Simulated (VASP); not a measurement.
A run of VASP 6.6.1 is set up as follows.

File INCAR:

```
SYSTEM = MgCO2
ALGO = Fast
DIPOL = 0.5 0.5 0.313
EDIFF = 1E-7
ENCUT = 520
GGA = PE
IDIPOL = 3
ISIF = 2
ISMEAR = 0
IVDW = 12
LASPH = .True.
LCHARG = .True.
LDIPOL = .True.
LELF = .True.
LREAL = .False.
LVACPOTAV = .True.
LVHAR = .True.
LWAVE = .False.
NBANDS = 17
NELM = 100
PREC = Accurate
SIGMA = 0.05
```

File KPOINTS:

```
k-points
0
Gamma
  9 9 1
  0 0 0
```

Contents of POSCAR:

```
MgCO2
1.0
    3.2945171172      0.0000000000      0.0000000000
   -1.6472585586      2.8531355167      0.0000000000
    0.0000000000      0.0000000000     19.1500000000
Mg O C
1 2 1
Direct
    0.3333333333      0.6666666667      0.2088772846
    0.6666666667      0.3333333333      0.2088772846
    0.5000000000      1.3333333333      0.3864229765
    0.5000000000      1.3333333333      0.4464751958
```

Potentials or basis: VASP PAW PBE potentials, release 64 (Mg, O, C).

The run is started by

```bash
$ cat potpaw_PBE.64/Mg/POTCAR potpaw_PBE.64/O/POTCAR potpaw_PBE.64/C/POTCAR > POTCAR
$ mpirun -np 1 vasp_std > vasp.out
```

Q: Estimate the largest force.

A: 0.729 eV/Å.

Q: What does it give for the band gap on the k mesh?

A: 1.76 eV, indirect (least direct gap 1.85 eV).

Forces on the atoms (eV/Å):
```
Mg   0.002 -0.002 -0.006
O    0.014  0.000  0.000
O   -0.023  0.003  0.729
C    0.007 -0.001 -0.723
```

Caveat: the standard files for N, O and F lose accuracy on very short bonds.

Timing: the PBE+D3(BJ) single point behind this (4 atoms in its input) needed 2 min (wall time) on one MPI rank of Intel Xeon 6975P-C (Granite Rapids). The host was shared, so the time is rough.
